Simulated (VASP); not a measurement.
# MnS: structure and properties in VASP, part 2 of 12

What structure does MnS take at this level, and what are its properties? The start is a computed cell from the Materials Project.

VASP 6.6.1, plane waves and PAW; the level of theory is named at each step.

So far, gap on the k-mesh (eV): step 2 (magnetic order: ferromagnetic) 0.633.

## Step 3: Magnetic order: antiferromagnetic within the cell

This step: PBEsol, DFT+U (Mn d 5 eV), spin-polarised from an antiferromagnetic start; plane waves and PAW (Mn_pv, S) (VASP 6.6.1).

Next, a pattern with opposite moments.

File INCAR:

```
SYSTEM = MnS
PREC = Accurate
ENCUT = 400
EDIFF = 1E-06
NELM = 100
ISMEAR = 0
SIGMA = 0.05
LREAL = .FALSE.
ALGO = Normal
GGA = PS
NBANDS = 27
ISPIN = 2
MAGMOM = 4 -4 0 0
LDAU = .TRUE.
LDAUTYPE = 2
LDAUL = 2 -1
LDAUU = 5 0
LDAUJ = 0 0
LDAUPRINT = 1
LASPH = .TRUE.
LMAXMIX = 4
LORBIT = 11
LWAVE = .FALSE.
LCHARG = .FALSE.
KPAR = 8
ISIF = 2
```

File POSCAR:

```
MnS
1.0
   -3.6599920274      0.0000000000      0.0000000000
    1.8299960137     -3.1696460735      0.0000000000
    1.8299960137      1.0565486912      5.9418405555
Mn S
2 2
Direct
    0.0000000000      0.0000000000      0.0000000000
    0.0000000000      0.5000000000      0.5000000000
    0.4999991000      0.7499995500      0.2499986500
    0.5000009000      0.2500004500      0.7500013500
```

File KPOINTS:

```
Automatic mesh
0
Gamma
8 8 8
0 0 0
```

PAW data sets: Mn_pv and S (PBE family, release 64).

The run is started by

```bash
mpirun -np 8 vasp_std
```

Output:

```text
[banner, memory and clock lines left out]
running    8 mpi-ranks, on    1 nodes
 distrk:  each k-point on    1 cores,    8 groups
 distr:  one band on    1 cores,    1 groups

 POSCAR found type information on POSCAR MnS
 POSCAR found :  2 types and       4 ions
 [... a notice as in an earlier step ...]

 [... a notice as in an earlier step ...]

 LDA part: xc-table for (Slater+PW92), standard interpolation
 POSCAR, INCAR and KPOINTS ok, starting setup
 FFT: planning ... GRIDC
 FFT: planning ... GRID_SOFT
 FFT: planning ... GRID
 WAVECAR not read
 entering main loop
       N       E                     dE             d eps       ncg     rms          rms(c)
DAV:   1     0.340780592902E+03    0.34078E+03   -0.18482E+04  7780   0.127E+03
DAV:   2     0.673542435623E+00   -0.34011E+03   -0.32899E+03  7106   0.381E+02
DAV:   3    -0.242675328758E+02   -0.24941E+02   -0.24532E+02  8390   0.107E+02
DAV:   4    -0.249284371172E+02   -0.66090E+00   -0.65894E+00  8067   0.175E+01
DAV:   5    -0.249403971117E+02   -0.11960E-01   -0.11957E-01  8333   0.265E+00    0.163E+01
DAV:   6    -0.259788607573E+02   -0.10385E+01   -0.21321E+01  7197   0.474E+01    0.173E+01
DAV:   7    -0.270055256518E+02   -0.10267E+01   -0.33213E+00  7482   0.142E+01    0.968E+00
DAV:   8    -0.269830363900E+02    0.22489E-01   -0.30107E-01  8006   0.451E+00    0.570E+00
DAV:   9    -0.270182671179E+02   -0.35231E-01   -0.45101E-02  7633   0.246E+00    0.559E-01
DAV:  10    -0.270181862591E+02    0.80859E-04   -0.16418E-02  8667   0.154E+00    0.332E-01
DAV:  11    -0.270187610297E+02   -0.57477E-03   -0.19745E-03  7602   0.332E-01    0.223E-01
DAV:  12    -0.270189630051E+02   -0.20198E-03   -0.33412E-04  7835   0.143E-01    0.797E-02
DAV:  13    -0.270189706426E+02   -0.76375E-05   -0.23261E-05  8821   0.385E-02    0.255E-02
DAV:  14    -0.270189746574E+02   -0.40148E-05   -0.31669E-06  7546   0.146E-02    0.935E-03
DAV:  15    -0.270189759478E+02   -0.12904E-05   -0.21281E-06  6562   0.130E-02    0.313E-03
DAV:  16    -0.270189760209E+02   -0.73131E-07   -0.76918E-07  4035   0.548E-03
   1 F= -.27018976E+02 E0= -.27018976E+02  d E =-.886358E-21  mag=     0.0000
```

It took 18 s on 8 MPI ranks of Intel Xeon 6975P-C (Granite Rapids), shared host; peak memory 2 GiB; 1.8 min of CPU time.

OUTCAR, selected parts (step 3):

```text
The static configuration has the point symmetry D_3d.

 Found     65 irreducible k-points:

   k-points           NKPTS =     65   k-points in BZ     NKDIM =     65   number of bands    NBANDS=     27

   NELECT =      38.0000    total number of electrons

atom =   1  type =  1  l = 2

 onsite density matrix

spin component  1

  0.9402 -0.0000 -0.0000  0.0104  0.0000
 -0.0000  0.9498  0.0000  0.0000  0.0104
 -0.0000  0.0000  0.9338 -0.0000  0.0000
  0.0104  0.0000 -0.0000  0.9498  0.0000
  0.0000  0.0104  0.0000  0.0000  0.9402

spin component  2

  0.0395  0.0000 -0.0000  0.0329  0.0000
  0.0000  0.0603  0.0000  0.0000  0.0329
 -0.0000  0.0000  0.0155  0.0000  0.0000
  0.0329  0.0000  0.0000  0.0603 -0.0000
  0.0000  0.0329  0.0000 -0.0000  0.0395

 occupancies and eigenvectors

  o =  0.0155  v =  0.0000  0.0000  0.0000  0.0000  0.0000 -0.8068 -0.0000 -0.0000  0.5908  0.0000      0.0000  0.0000  0.0000  0.0000  0.0000  0.0000  0.0000  0.0000  0.0000  0.0000
  o =  0.0155  v =  0.0000  0.0000  0.0000  0.0000  0.0000 -0.0000  0.5908  0.0000  0.0000 -0.8068      0.0000  0.0000  0.0000  0.0000  0.0000  0.0000  0.0000  0.0000  0.0000  0.0000
  o =  0.0155  v =  0.0000  0.0000  0.0000  0.0000  0.0000 -0.0000 -0.0000  1.0000  0.0000  0.0000      0.0000  0.0000  0.0000  0.0000  0.0000  0.0000  0.0000  0.0000  0.0000  0.0000
  o =  0.0844  v =  0.0000  0.0000  0.0000  0.0000  0.0000 -0.5908  0.0000  0.0000 -0.8068  0.0000      0.0000  0.0000  0.0000  0.0000  0.0000  0.0000  0.0000  0.0000  0.0000  0.0000
  o =  0.0844  v =  0.0000  0.0000  0.0000  0.0000  0.0000  0.0000  0.8068  0.0000  0.0000  0.5908      0.0000  0.0000  0.0000  0.0000  0.0000  0.0000  0.0000  0.0000  0.0000  0.0000
  o =  0.9335  v = -0.8428 -0.0000 -0.0000  0.5382  0.0000  0.0000  0.0000  0.0000  0.0000  0.0000      0.0000  0.0000  0.0000  0.0000  0.0000  0.0000  0.0000  0.0000  0.0000  0.0000
  o =  0.9335  v =  0.0000 -0.5382 -0.0000 -0.0000  0.8428  0.0000  0.0000  0.0000  0.0000  0.0000      0.0000  0.0000  0.0000  0.0000  0.0000  0.0000  0.0000  0.0000  0.0000  0.0000
  o =  0.9338  v =  0.0000  0.0000 -1.0000 -0.0000 -0.0000  0.0000  0.0000  0.0000  0.0000  0.0000      0.0000  0.0000  0.0000  0.0000  0.0000  0.0000  0.0000  0.0000  0.0000  0.0000
  o =  0.9564  v =  0.5382 -0.0000 -0.0000  0.8428  0.0000  0.0000  0.0000  0.0000  0.0000  0.0000      0.0000  0.0000  0.0000  0.0000  0.0000  0.0000  0.0000  0.0000  0.0000  0.0000
  o =  0.9564  v =  0.0000 -0.8428 -0.0000 -0.0000 -0.5382  0.0000  0.0000  0.0000  0.0000  0.0000      0.0000  0.0000  0.0000  0.0000  0.0000  0.0000  0.0000  0.0000  0.0000  0.0000

atom =   2  type =  1  l = 2

 onsite density matrix

spin component  1

  0.0395  0.0000 -0.0000  0.0329  0.0000
  0.0000  0.0603  0.0000  0.0000  0.0329
 -0.0000  0.0000  0.0155 -0.0000  0.0000
  0.0329  0.0000 -0.0000  0.0603 -0.0000
  0.0000  0.0329  0.0000 -0.0000  0.0395

spin component  2

 occupancies and eigenvectors

  o =  0.0155  v = -0.8068 -0.0000 -0.0000  0.5908  0.0000  0.0000  0.0000  0.0000  0.0000  0.0000      0.0000  0.0000  0.0000  0.0000  0.0000  0.0000  0.0000  0.0000  0.0000  0.0000
  o =  0.0155  v =  0.0000 -0.5908 -0.0000 -0.0000  0.8068  0.0000  0.0000  0.0000  0.0000  0.0000      0.0000  0.0000  0.0000  0.0000  0.0000  0.0000  0.0000  0.0000  0.0000  0.0000
  o =  0.0155  v = -0.0000  0.0000 -1.0000  0.0000 -0.0000  0.0000  0.0000  0.0000  0.0000  0.0000      0.0000  0.0000  0.0000  0.0000  0.0000  0.0000  0.0000  0.0000  0.0000  0.0000
  o =  0.0844  v = -0.5908  0.0000  0.0000 -0.8068  0.0000  0.0000  0.0000  0.0000  0.0000  0.0000      0.0000  0.0000  0.0000  0.0000  0.0000  0.0000  0.0000  0.0000  0.0000  0.0000
  o =  0.0844  v =  0.0000  0.8068  0.0000  0.0000  0.5908  0.0000  0.0000  0.0000  0.0000  0.0000      0.0000  0.0000  0.0000  0.0000  0.0000  0.0000  0.0000  0.0000  0.0000  0.0000
  o =  0.9335  v =  0.0000  0.0000  0.0000  0.0000  0.0000  0.8428  0.0000  0.0000 -0.5382 -0.0000      0.0000  0.0000  0.0000  0.0000  0.0000  0.0000  0.0000  0.0000  0.0000  0.0000
  o =  0.9335  v =  0.0000  0.0000  0.0000  0.0000  0.0000 -0.0000  0.5382  0.0000  0.0000 -0.8428      0.0000  0.0000  0.0000  0.0000  0.0000  0.0000  0.0000  0.0000  0.0000  0.0000
  o =  0.9338  v =  0.0000  0.0000  0.0000  0.0000  0.0000 -0.0000 -0.0000  1.0000  0.0000  0.0000      0.0000  0.0000  0.0000  0.0000  0.0000  0.0000  0.0000  0.0000  0.0000  0.0000
  o =  0.9564  v =  0.0000  0.0000  0.0000  0.0000  0.0000 -0.5382  0.0000  0.0000 -0.8428  0.0000      0.0000  0.0000  0.0000  0.0000  0.0000  0.0000  0.0000  0.0000  0.0000  0.0000
  o =  0.9564  v =  0.0000  0.0000  0.0000  0.0000  0.0000 -0.0000 -0.8428 -0.0000 -0.0000 -0.5382      0.0000  0.0000  0.0000  0.0000  0.0000  0.0000  0.0000  0.0000  0.0000  0.0000

 E-fermi :   6.2923

 spin component 1
 k-point     1 :       0.0000    0.0000    0.0000
  band No.  band energies     occupation
    ...
     15       5.0855      1.00000
     16       5.0855      1.00000
     17       5.2533      1.00000
     18       5.2533      1.00000
     19       5.3079      1.00000
     20       9.1912      0.00000
     21       9.5702      0.00000
     22       9.5702      0.00000
     23       9.6435      0.00000
     24       9.8216      0.00000
    ...

 k-point     2 :       0.1250    0.0000    0.0000
  band No.  band energies     occupation
    ...
     15       4.2005      1.00000
     16       4.3939      1.00000
     17       4.6288      1.00000
     18       5.5288      1.00000
     19       5.5670      1.00000
     20       9.2875      0.00000
     21       9.5418      0.00000
     22       9.7554      0.00000
     23      10.0972      0.00000
     24      10.2045      0.00000
    ...

 k-point     3 :       0.2500    0.0000    0.0000
  band No.  band energies     occupation
    ...
     15       2.8892      1.00000
     16       3.3589      1.00000
     17       4.1241      1.00000
     18       5.5218      1.00000
     19       5.5820      1.00000
     20       8.9004      0.00000
     21       9.5909      0.00000
     22       9.9477      0.00000
     23      10.2210      0.00000
     24      10.2577      0.00000
    ...

 k-point     4 :       0.3750    0.0000    0.0000
  band No.  band energies     occupation
    ...
     15       2.4175      1.00000
     16       3.2004      1.00000
     17       3.7334      1.00000
     18       5.3189      1.00000
     19       5.4997      1.00000
     20       8.5825      0.00000
     21       9.0469      0.00000
     22       9.8410      0.00000
     23      10.2022      0.00000
     24      10.7336      0.00000
    ...

  Total        0.6843545      0.6843545      0.6526040     -0.0000000      0.0000000      0.0000000
  in kB       15.9066905     15.9066905     15.1687020     -0.0000000      0.0000000      0.0000000
  external PRESSURE =      15.6606943 kB  Pullay stress =       0.0000000 kB

 POSITION                                       TOTAL-FORCE (eV/Angst)
 -----------------------------------------------------------------------------------
      0.00000      0.00000      0.00000         0.000000     -0.000000      0.000000
      1.83000     -1.05655      2.97092        -0.000000     -0.000000     -0.000000
      0.00000     -2.11310      1.48545        -0.000000      0.000000      0.000000
     -0.00000      0.00000      4.45639        -0.000000      0.000000      0.000000
 -----------------------------------------------------------------------------------
    total drift:                                0.000000      0.000000      0.000000

  FREE ENERGIE OF THE ION-ELECTRON SYSTEM (eV)
  ---------------------------------------------------
  free  energy   TOTEN  =       -27.0189760209 eV

  energy  without entropy=      -27.0189760209  energy(sigma->0) =      -27.01897602

 total charge
# of ion       s       p       d       tot
------------------------------------------
    1        0.224   6.181   4.911  11.315
    2        0.224   6.181   4.911  11.315
    3        1.315   2.448   0.000   3.763
    4        1.315   2.448   0.000   3.763
--------------------------------------------------
tot          3.077  17.259   9.821  30.157

 magnetization (x)
# of ion       s       p       d       tot
------------------------------------------
    1        0.024   0.023   4.488   4.535
    2       -0.024  -0.023  -4.488  -4.535
    3        0.000   0.000   0.000   0.000
    4        0.000   0.000   0.000   0.000
--------------------------------------------------
tot          0.000   0.000   0.000   0.000

[... 7 parts as in an earlier step ...]

[... 9 further parts left out ...]
```

This step gave:

| Property | Result |
| --- | --- |
| SCF cycles | 16 |
| bands | 27 |
| free energy (TOTEN) | -27.02 eV |
| Fermi energy | 6.292 eV |
| pressure | 1.566 GPa |
| valence top at k | 0, 0, 0.5 |
| least direct gap at k | 0.5, 0, 0 |
| gap on the k-mesh | 2.303 eV |
| least direct gap on the k-mesh | 2.838 eV |

Spin moment in the PAW sphere by atom:

```csv
atom,spin moment in the PAW sphere (μB)
Mn1,4.54
Mn2,-4.54
S3,0.00
S4,0.00
```

The energy lies -21.4 meV an atom from the first pattern. The run ends antiferromagnetic with a largest moment of 4.54 μB, and the mesh shows a gap of 2.30 eV.

[end of part 2 of 12]

[Lines on the potential files, build, host, timing and source positions are cut from VASP's logs without a mark.]

[Logs are printed without paths, hosts, clocks, repeated set-up lines and the standing remarks that a program may print on its own settings, such as how far it seeks lower states.]

[Hosts, paths, dates, database ids (printed as entryN), source tags and the programs' standing remarks are cut or masked in the printed files.]

[A measured line is paired with the nearest computed mode of its activity, which favours agreement.]

[In band tables of VASP the shares of atoms and orbitals are scaled to a sum of 1 inside the atoms' spheres.]
